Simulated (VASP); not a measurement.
Data:

```
CELL_PARAMETERS angstrom
      3.89521     0.00000     0.00000
      0.00000     3.89521     0.00000
      0.00000     0.00000     3.89521
ATOMIC_POSITIONS crystal
  Ti 0.00000 0.00000 0.00000
  Pt 0.00000 0.50000 0.50000
  Pt 0.50000 0.00000 0.50000
  Pt 0.50000 0.50000 0.00000
```

The numbers are results of MS2 meta-GGA, VASP's PBE PAW potentials (set 64) (plane waves; VASP 6.6.1), not measurements. Numerical set-up: 520 eV cut-off, 9×9×9 Γ-centred mesh, tetrahedra with Blöchl corrections, potentials Ti_sv Pt.

Unless said otherwise, spin-orbit coupling is left out, though it shifts the bands of the heavy elements here.

**Question.** Tabulate the total density of states (states/eV per cell) of the occupied states against energy (eV; zero at the Fermi level).

**Answer.** 
| E (eV) | DOS (states/eV) |
|---|---|
| -9.95 | 0.19 |
| -9.76 | 0.25 |
| -9.47 | 0.30 |
| -9.28 | 0.35 |
| -9.09 | 0.40 |
| -8.80 | 0.50 |
| -8.61 | 0.57 |
| -8.32 | 0.83 |
| -8.13 | 0.93 |
| -7.94 | 1.04 |
| -7.66 | 2.15 |
| -7.47 | 1.42 |
| -7.28 | 1.42 |
| -6.99 | 3.80 |
| -6.80 | 5.84 |
| -6.51 | 6.57 |
| -6.32 | 5.91 |
| -6.13 | 6.01 |
| -5.85 | 4.23 |
| -5.66 | 4.55 |
| -5.46 | 4.20 |
| -5.18 | 4.58 |
| -4.99 | 3.74 |
| -4.70 | 6.64 |
| -4.51 | 5.47 |
| -4.32 | 6.12 |
| -4.03 | 4.18 |
| -3.84 | 4.17 |
| -3.65 | 8.08 |
| -3.37 | 5.77 |
| -3.18 | 5.21 |
| -2.89 | 6.30 |
| -2.70 | 6.42 |
| -2.51 | 5.68 |
| -2.22 | 3.69 |
| -2.03 | 3.15 |
| -1.84 | 5.45 |
| -1.55 | 2.51 |
| -1.36 | 1.83 |
| -1.08 | 1.77 |
| -0.89 | 2.25 |
| -0.70 | 2.49 |
| -0.41 | 1.31 |
| -0.22 | 0.71 |
| -0.03 | 0.84 |
The table stops at the Fermi level because the run held only 25 bands, too few for the empty states higher up.

Within 2 eV below the Fermi level the largest weight inside VASP's projection spheres is Pt d.

The compound is Pt3Ti in the L1_2 structure. It was relaxed first.
